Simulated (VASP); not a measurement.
Consider the following.

```
KI
1.0
    0.00000     3.49348     3.51628
    3.61848     0.00000     3.51628
    3.61848     3.49348     0.00000
K I
1 1
Direct
  0.00000   0.00000   0.00000
  0.49590   0.50410   0.50410
```

Calculation: PBE GGA, VASP's PBE PAW potentials (set 64) (plane waves; VASP). Run with 400 eV cut-off, 6×6×6 Γ-centred mesh, Gaussian smearing of 0.050 eV, potentials K_sv I.

Unless said otherwise, spin-orbit coupling is left out, though it shifts the bands of the heavy elements here.

Q: Estimate the energy per atom (σ→0), band gap (on the k-mesh) with the smallest direct gap where there is one.

A: 
```
Quantity                                     Result
-----------------------------------  --------------
band gap (on the k-mesh)                    3.94 eV
smallest direct gap (on the k-mesh)         3.94 eV
energy per atom (σ→0)                -2.777 eV/atom
```

The absolute energy has meaning only against runs of the same code, potentials and settings.

The compound is KI in the rock salt structure. The cell was not relaxed at this level, atoms are displaced from their ideal sites.
